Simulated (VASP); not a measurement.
Consider the following.

```
CELL_PARAMETERS angstrom
      1.73910    -3.01221     0.00000
      1.73910     3.01221     0.00000
      0.00000     0.00000     5.81400
ATOMIC_POSITIONS crystal
  Ti 0.00000 0.00000 0.00000
  S  0.33333 0.66667 0.25000
  S  0.66667 0.33333 0.75000
```

All values below come from PBE GGA, VASP's PBE PAW potentials (set 64) (plane waves; VASP 6.6.1). Run with 200 eV cut-off, 9×9×5 Γ-centred mesh, first-order Methfessel-Paxton smearing of 0.10 eV, potentials Ti_sv S.

At this cut-off the stress carries a Pulay error, which pulls relaxed volumes low.

Question: Give the stress tensor in GPa (positive for a compressed cell).

Answer: 
```
-22.56    0.00    0.00
  0.00  -22.56    0.00
  0.00    0.00  -21.44
```
The pressure is its mean diagonal, -22.19 GPa.

The compound is TiS2 in the 1T layered structure. The cell was not relaxed at this level. The run is one of a series of settings (ENCUT = 200 against the base run), some of them coarse on purpose.
